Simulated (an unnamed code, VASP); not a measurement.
## Y3BeO in VASP and in the unnamed code

File INCAR:

```
SYSTEM = Y3BeO
  ALGO = Normal
  EDIFF = 1E-7
  ENCUT = 520
  GGA = PE
  ISIF = 2
  ISMEAR = -1
  LASPH = .True.
  LCHARG = .False.
  LREAL = .False.
  LWAVE = .False.
  NBANDS = 28
  NELM = 80
  PREC = Accurate
  SIGMA = 0.1
```

KPOINTS

```
k-points
0
Gamma
  4 4 4
  0 0 0
```

The input POSCAR:

```
Y3BeO
1.0
    4.5085520000      0.0000000000      0.0000000000
    0.0000000000      4.5085520000      0.0000000000
    0.0000000000      0.0000000000      4.5085520000
O Be Y
1 1 3
Direct
    0.0000000000      0.0000000000      0.0000000000
    0.5000000000      0.5000000000      0.5000000000
    0.5000000000      0.0000000000      0.0000000000
    0.0000000000      0.5000000000      0.0000000000
    0.0000000000      0.0000000000      0.5000000000
```

Input for the unnamed code:

```yaml
crystal:
  lattice:
    - [4.508552, 0.0, 0.0]
    - [0.0, 4.508552, 0.0]
    - [0.0, 0.0, 4.508552]
  atoms:
    - { symbol: O, position: [0.0, 0.0, 0.0] }
    - { symbol: Be, position: [0.5, 0.5, 0.5] }
    - { symbol: "Y", position: [0.5, 0.0, 0.0] }
    - { symbol: "Y", position: [0.0, 0.5, 0.0] }
    - { symbol: "Y", position: [0.0, 0.0, 0.5] }
  symmetry: { tolerance: 0.0003 }
kpoints:
  mp_grid: { grid: [4, 4, 4], shift: [0, 0, 0] }
magnetization:
  spin_polarized: false
scf:
  occupations: { method: fermi_dirac }
hamiltonian:
  pseudopotentials: { kind: paw }
  xc: pbe
basis:
  ecutwfc: 420
output:
  forces: true
  stress: true
  eigenvalues: true
```

The cell was built by a generator and needn't be a form met in nature.

Alike in both runs: task single point; functional PBE; k mesh 4 × 4 × 4; no spin polarisation.

|  | VASP | unnamed code |
| --- | --- | --- |
| version | VASP 6.6.1 | unnamed code |
| potentials or method | VASP PAW PBE potentials, release 64 (O, Be, Y_sv) | PAW plane waves |
| plane-wave cutoff (eV) | 520 | 420 |
| occupations | fermi-dirac, width 0.1 eV | fermi-dirac |
| valence electrons in the cell | 41 | 41 |

```tsv
	VASP	unnamed code	unnamed code less VASP
gap on the k mesh at the Fermi level (eV)	none	none	-
pressure (GPa)	11.7	11.8	+0.13
```

A gap of «none» marks a metal or a gap that the smearing closes.

Caveats: an odd number of electrons without spin polarisation forces a metal; a magnetic or distorted state may lie lower.

How long it took:

- unnamed code: 1.7 s of wall time on 1 thread of an Arm Neoverse V1, started by `dft run input.yaml --threads 1 --pin off --max-ram 2560MiB --backend cpu --events-out ev --progress --plain --runs-dir out`.

Each run was timed once on a shared host, so it is rough. A run may also have computed things that aren't shown. The unnamed code was a development build.
